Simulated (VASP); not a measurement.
Output of a VASP run:

OSZICAR:
```
...
DAV:   1     0.135470285152E+04    0.13547E+04   -0.48969E+04  2056   0.188E+03
DAV:   2     0.665620355893E+01   -0.13480E+04   -0.13281E+04  2040   0.650E+02
DAV:   3    -0.801024435531E+02   -0.86759E+02   -0.84655E+02  2556   0.176E+02
DAV:   4    -0.826070972830E+02   -0.25047E+01   -0.24776E+01  2544   0.291E+01
DAV:   5    -0.826576226763E+02   -0.50525E-01   -0.50342E-01  2509   0.383E+00    0.628E+01
DAV:   6    -0.732993363383E+02    0.93583E+01   -0.68033E+01  2284   0.511E+01    0.956E+00
DAV:   7    -0.730247274716E+02    0.27461E+00   -0.23900E+00  2405   0.100E+01    0.810E+00
DAV:   8    -0.729364845529E+02    0.88243E-01   -0.31736E-01  2369   0.209E+00    0.670E-01
DAV:   9    -0.729331188489E+02    0.33657E-02   -0.16764E-02  2584   0.596E-01    0.497E-01
DAV:  10    -0.729324482694E+02    0.67058E-03   -0.26190E-03  2589   0.355E-01    0.136E-01
DAV:  11    -0.729324522620E+02   -0.39926E-05   -0.10168E-04  2552   0.586E-02    0.439E-02
DAV:  12    -0.729324436868E+02    0.85752E-05   -0.28132E-06  1829   0.112E-02    0.176E-02
DAV:  13    -0.729324447514E+02   -0.10646E-05   -0.41546E-07  1445   0.419E-03    0.380E-03
DAV:  14    -0.729324446411E+02    0.11037E-06   -0.16583E-07  1376   0.188E-03
   1 F= -.55565962E+02 E0= -.55564367E+02  d E =-.555660E+02
       N       E                     dE             d eps       ncg     rms          rms(c)
DAV:   1    -0.847890469071E+02   -0.11857E+02   -0.33143E+02  2061   0.156E+02    0.536E+01
DAV:   2    -0.712933044043E+02    0.13496E+02   -0.75023E+01  2131   0.639E+01    0.838E+00
DAV:   3    -0.709472511316E+02    0.34605E+00   -0.14520E+00  2345   0.789E+00    0.577E+00
DAV:   4    -0.707875093311E+02    0.15974E+00   -0.11846E+00  2122   0.394E+00    0.108E+00
DAV:   5    -0.707639881393E+02    0.23521E-01   -0.70972E-02  2248   0.138E+00    0.107E+00
DAV:   6    -0.707592462606E+02    0.47419E-02   -0.10831E-02  2377   0.476E-01    0.323E-01
DAV:   7    -0.707564141318E+02    0.28321E-02   -0.19402E-02  2306   0.476E-01    0.131E-01
DAV:   8    -0.707564302953E+02   -0.16164E-04   -0.41483E-04  2401   0.114E-01    0.125E-01
DAV:   9    -0.707564005473E+02    0.29748E-04   -0.79756E-05  2154   0.355E-02    0.224E-02
DAV:  10    -0.707563959434E+02    0.46039E-05   -0.46315E-05  2270   0.296E-02    0.418E-02
DAV:  11    -0.707563953532E+02    0.59015E-06   -0.64771E-06  1821   0.130E-02
   2 F= -.55148624E+02 E0= -.55146688E+02  d E =0.417339E+00
       N       E                     dE             d eps       ncg     rms          rms(c)
DAV:   1    -0.799119667198E+02   -0.91556E+01   -0.17777E+02  2113   0.121E+02    0.334E+01
DAV:   2    -0.728980939316E+02    0.70139E+01   -0.57954E+01  2112   0.490E+01    0.597E+00
DAV:   3    -0.725753464438E+02    0.32275E+00   -0.16017E+00  2132   0.701E+00    0.253E+00
DAV:   4    -0.724923881778E+02    0.82958E-01   -0.65794E-01  2241   0.263E+00    0.916E-01
DAV:   5    -0.724818365776E+02    0.10552E-01   -0.60811E-02  2417   0.136E+00    0.618E-01
DAV:   6    -0.724816990236E+02    0.13755E-03   -0.53472E-03  2590   0.513E-01    0.111E-01
DAV:   7    -0.724814949110E+02    0.20411E-03   -0.10307E-03  2326   0.114E-01    0.488E-02
DAV:   8    -0.724815023782E+02   -0.74673E-05   -0.30320E-05  2129   0.313E-02    0.149E-02
DAV:   9    -0.724815020665E+02    0.31176E-06   -0.16857E-05  1935   0.176E-02    0.505E-03
DAV:  10    -0.724815020197E+02    0.46817E-07   -0.11020E-06  1372   0.573E-03
   3 F= -.55661852E+02 E0= -.55660281E+02  d E =-.958899E-01
```

### OUTCAR
```
------------------------ aborting loop because EDIFF is reached ----------------------------------------
  FORCE on cell =-STRESS in cart. coord.  units (eV):
  Direction    XX          YY          ZZ          XY          YZ          ZX
  --------------------------------------------------------------------------------------
  Total       16.6664773     16.6664773     16.6664773      0.0000000     -0.0000000     -0.0000000
  in kB      297.2679748    297.2679748    297.2679748      0.0000000     -0.0000000     -0.0000000
  external PRESSURE =      -2.7320252 kB  Pullay stress =     300.0000000 kB
  volume of cell :       89.83
      direct lattice vectors                 reciprocal lattice vectors
     4.478529342  0.000000000  0.000000000     0.223287585  0.000000000 -0.000000000
    -0.000000000  4.478529342  0.000000000    -0.000000000  0.223287585  0.000000000
     0.000000000 -0.000000000  4.478529342    -0.000000000 -0.000000000  0.223287585
  FREE ENERGIE OF THE ION-ELECTRON SYSTEM (eV)
  ---------------------------------------------------
  free  energy   TOTEN  =       -72.4815020197 eV

  energy  without entropy=      -72.4767865841  energy(sigma->0) =      -72.47993021
  enthalpy is  TOTEN    =       -55.6618524126 eV   P V=       16.8196496071

 reached required accuracy - stopping structural energy minimisation
```
(Selected blocks of OUTCAR.)

File POSCAR:
```
V3Si
1
    4.5265472784    -0.0000000000    -0.0000000000
    0.0000000000     4.5265472784    -0.0000000000
    0.0000000000    -0.0000000000     4.5265472784
V Si
6 2
Direct
  0.2500000000   0.0000000000   0.5000000000
  0.5000000000   0.2500000000   0.0000000000
  0.5000000000   0.7500000000   0.0000000000
  0.7500000000   0.0000000000   0.5000000000
  0.0000000000   0.5000000000   0.7500000000
  0.0000000000   0.5000000000   0.2500000000
  0.5000000000   0.5000000000   0.5000000000
  0.0000000000   0.0000000000   0.0000000000
```

Reconstruct the remaining input files.

This is not unique; one that fits is the input of the run itself, PBEsol GGA, plane waves, VASP's PBE PAW potentials (set 64).

### KPOINTS
```
Automatic mesh
0
Gamma
7 7 7
0 0 0
```

**INCAR**
```
ISMEAR=1   # Methfessel-Paxton
LMAXMIX=4   # l cut-off of mixed one-centre charges
EDIFFG=-0.02   # ionic stop
ALGO=Normal   # blocked Davidson
NSW=40   # most ionic steps
GGA=PS
PSTRESS=300   # kbar
ISIF=3
SYSTEM=V3Si
LCHARG=.FALSE.
SIGMA=0.1   # width (eV)
LASPH=.TRUE.   # aspherical one-centre terms
NELM=100   # most electronic steps
LWAVE=.FALSE.
PREC=Accurate
EDIFF=1E-6   # SCF stop (eV)
LREAL=.FALSE.   # projection in real space or not
ENCUT=500   # plane-wave cut-off (eV)
IBRION=2
```

POTCAR, in this order: V_sv Si (PBE.64 set). Program: vasp_std.

Energy and stress use the plane-wave basis of the starting cell.

The compound is V3Si in the A15 structure. This run relaxes it under an external pressure of 30 GPa. Symmetry was kept, so distortions that lower it aren't found. The run is not spin-polarised, so no magnetic state was tried.
